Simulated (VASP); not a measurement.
All values below come from revTPSS meta-GGA, VASP's PBE PAW potentials (set 64) (plane waves; VASP 6.6.1).

A VASP calculation is set up with these files.

KPOINTS:
```
Automatic mesh
0
Gamma
13 13 11
0 0 0
```

File POSCAR:
```
AlB2
1
    1.4981701009    -2.5949062742    -0.0000000000
    1.4981701009     2.5949062742     0.0000000000
   -0.0000000000     0.0000000000     3.2663071816
Al B
1 2
Direct
  0.0000000000   0.0000000000   1.0000000000
  0.3333330000   0.6666670000   0.5000000000
  0.6666670000   0.3333330000   0.5000000000
```

**KPOINTS_OPT**
```
k-points along high-symmetry lines
6
Line-mode
Reciprocal
  0.000000   0.000000   0.000000 ! GAMMA
  0.000000   0.500000   0.000000 ! M

  0.000000   0.500000   0.000000 ! M
 -0.333333   0.666667   0.000000 ! K

 -0.333333   0.666667   0.000000 ! K
  0.000000   0.000000   0.000000 ! GAMMA

  0.000000   0.000000   0.000000 ! GAMMA
  0.000000   0.000000   0.500000 ! A

  0.000000   0.000000   0.500000 ! A
  0.000000   0.500000   0.500000 ! L

  0.000000   0.500000   0.500000 ! L
 -0.333333   0.666667   0.500000 ! H

 -0.333333   0.666667   0.500000 ! H
  0.000000   0.000000   0.500000 ! A

  0.000000   0.500000   0.500000 ! L
  0.000000   0.500000   0.000000 ! M

 -0.333333   0.666667   0.500000 ! H
 -0.333333   0.666667   0.000000 ! K
```

INCAR:
```
SYSTEM = AlB2
PREC = Accurate; ENCUT = 520; LREAL = .FALSE.
LASPH = .TRUE.
EDIFF = 1E-7; NELM = 100; ALGO = Normal
LMIXTAU = .TRUE.
ISMEAR = -5
METAGGA = RTPSS
ISIF = 2
LWAVE = .FALSE.; LCHARG = .FALSE.; LORBIT = 11
NEDOS = 601
LEFG = .TRUE.
```

POTCAR, in this order: Al B (PBE.64 set). Program: vasp_std.

Output

File OSZICAR:
```
       N       E                     dE             d eps       ncg     rms          rms(c)
DAV:   1     0.613443129707E+02    0.61344E+02   -0.58020E+03  3024   0.177E+03
DAV:   2     0.196091965194E+01   -0.59383E+02   -0.58706E+02  3808   0.336E+02
DAV:   3    -0.166638179883E+01   -0.36273E+01   -0.36073E+01  3816   0.102E+02
DAV:   4    -0.180240419603E+01   -0.13602E+00   -0.13624E+00  3928   0.199E+01
DAV:   5    -0.180796543849E+01   -0.55612E-02   -0.56638E-02  3968   0.351E+00    0.643E+00
DAV:   6    -0.626408520111E+06   -0.62641E+06   -0.64049E+06  2328   0.430E+06    0.130E+01
DAV:   7    -0.207378665345E+02    0.62639E+06   -0.15943E+03  2288   0.113E+02    0.307E+00
DAV:   8    -0.201766576354E+02    0.56121E+00   -0.85794E-01  2856   0.114E+01    0.168E+00
DAV:   9    -0.208677570077E+02   -0.69110E+00   -0.66509E+00  2152   0.757E+01    0.211E+00
DAV:  10    -0.211929556519E+02   -0.32520E+00   -0.20235E+00  2160   0.269E+01    0.104E+00
DAV:  11    -0.212048585761E+02   -0.11903E-01   -0.16727E-02  3208   0.864E-01    0.595E-01
DAV:  12    -0.212192869665E+02   -0.14428E-01   -0.13200E-02  2328   0.869E-01    0.212E-01
DAV:  13    -0.212210611214E+02   -0.17742E-02   -0.12198E-03  2280   0.539E-01    0.193E-01
DAV:  14    -0.212217471364E+02   -0.68601E-03   -0.48949E-04  2696   0.246E-01    0.101E-01
DAV:  15    -0.212222483354E+02   -0.50120E-03   -0.15821E-04  2448   0.153E-01    0.321E-02
DAV:  16    -0.212223145025E+02   -0.66167E-04   -0.15460E-05  2432   0.647E-02    0.240E-02
DAV:  17    -0.212223177347E+02   -0.32322E-05   -0.64030E-07  3320   0.715E-03    0.174E-02
DAV:  18    -0.212223219315E+02   -0.41968E-05   -0.43426E-07  2448   0.725E-03    0.703E-03
DAV:  19    -0.212223208156E+02    0.11160E-05   -0.55751E-07  2536   0.739E-03    0.383E-04
DAV:  20    -0.212223207578E+02    0.57800E-07   -0.12262E-08  1256   0.155E-03
   1 F= -.21222321E+02 E0= -.21222321E+02  d E =0.000000E+00
       N       E                     dE             ncg
```

OUTCAR:
```
------------------------ aborting loop because EDIFF is reached ----------------------------------------
  FORCE on cell =-STRESS in cart. coord.  units (eV):
  Direction    XX          YY          ZZ          XY          YZ          ZX
  --------------------------------------------------------------------------------------
  Total        0.0534151      0.0534150     -0.2549514     -0.0000000      0.0000000     -0.0000000
  in kB        3.3698030      3.3698018    -16.0841509     -0.0000000      0.0000000     -0.0000000
  external PRESSURE =      -3.1148487 kB  Pullay stress =       0.0000000 kB
  volume of cell :       25.40
      direct lattice vectors                 reciprocal lattice vectors
     1.498170101 -2.594906274  0.000000000     0.333740474 -0.192685187  0.000000000
     1.498170101  2.594906274  0.000000000     0.333740474  0.192685187  0.000000000
     0.000000000  0.000000000  3.266307182     0.000000000  0.000000000  0.306156140
 POSITION                                       TOTAL-FORCE (eV/Angst)
 -----------------------------------------------------------------------------------
      0.00000      0.00000      0.00000         0.000000      0.000000      0.000000
      1.49817      0.86497      1.63315         0.000000      0.000000      0.000000
      1.49817     -0.86497      1.63315        -0.000000     -0.000000      0.000000
 -----------------------------------------------------------------------------------
    total drift:                                0.000000     -0.000000      0.000000
  FREE ENERGIE OF THE ION-ELECTRON SYSTEM (eV)
  ---------------------------------------------------
  free  energy   TOTEN  =       -21.2223207578 eV

  energy  without entropy=      -21.2223207578  energy(sigma->0) =      -21.22232076

 total charge

# of ion       s       p       d       tot
------------------------------------------
    1        0.374   0.358   0.000   0.732
    2        0.686   1.343   0.000   2.029
    3        0.686   1.343   0.000   2.029
--------------------------------------------------
tot          1.746   3.044   0.000   4.790

 Electric field gradients after diagonalization (V/A^2)
 (convention: |V_zz| > |V_xx| > |V_yy|)
----------------------------------------------------------------------
 ion       V_xx      V_yy      V_zz     asymmetry (V_yy - V_xx)/ V_zz
----------------------------------------------------------------------
   1       0.077     0.077    -0.155       0.001
   2      -5.710    -5.710    11.419       0.000
   3      -5.710    -5.710    11.419       0.000
```
(Selected blocks of OUTCAR.)

### OUTCAR
```
 val. band max:       10.1247443783   @ k =   0.3846  -0.0000   0.1818

 cond. band min:      10.0995325807   @ k =   0.1538   0.0769   0.0000


 Fermi energy:        10.2119677924

 k-point     1 :       0.0000    0.0000    0.0000
  band No.  band energies     occupation
      1      -5.8870      2.00000
      2       4.8692      2.00000
      3       8.5486      2.00000
      4       8.5487      2.00000
      5       9.3809      2.26830
      6      13.6093      0.00000
      7      13.6093      0.00000
      8      17.1076      0.00000

 k-point     2 :       0.0769    0.0000    0.0000
  band No.  band energies     occupation
      1      -5.7747      2.00000
      2       4.9834      2.00000
      3       7.8974      2.00000
      4       8.2099      2.00000
      5       9.4735      2.19289
      6      13.5068      0.00000
      7      14.1672      0.00000
      8      17.3073      0.00000

 k-point     3 :       0.1538   -0.0000    0.0000
  band No.  band energies     occupation
      1      -5.4385      2.00000
      2       5.3247      2.00000
      3       6.3814      2.00000
      4       7.4901      2.00000
      5       9.7647      1.71497
      6      13.1585      0.00000
      7      15.5318      0.00000
      8      17.6885      0.00000

 k-point     4 :       0.2308    0.0000    0.0000
  band No.  band energies     occupation
      1      -4.8806      2.00000
      2       4.5785      2.00000
      3       5.8880      2.00000
      4       6.7466      2.00000
      5      10.2360      0.20765
      6      12.7162      0.00000
      7      16.2953      0.00000
      8      17.2918      0.00000

 k-point     5 :       0.3077   -0.0000    0.0000
  band No.  band energies     occupation
      1      -4.1047      2.00000
      2       2.7612      2.00000
      3       6.1321      2.00000
      4       6.6594      2.00000
      5      10.8237      0.00000
      6      12.3866      0.00000
      7      14.4565      0.00000
...
```

For a metal the tetrahedron method with Blöchl corrections gives inexact stress and forces.

The compound is AlB2 in the AlB2 type structure. It was relaxed first. The electron count is odd and the run is not spin-polarised, which forces a metal.
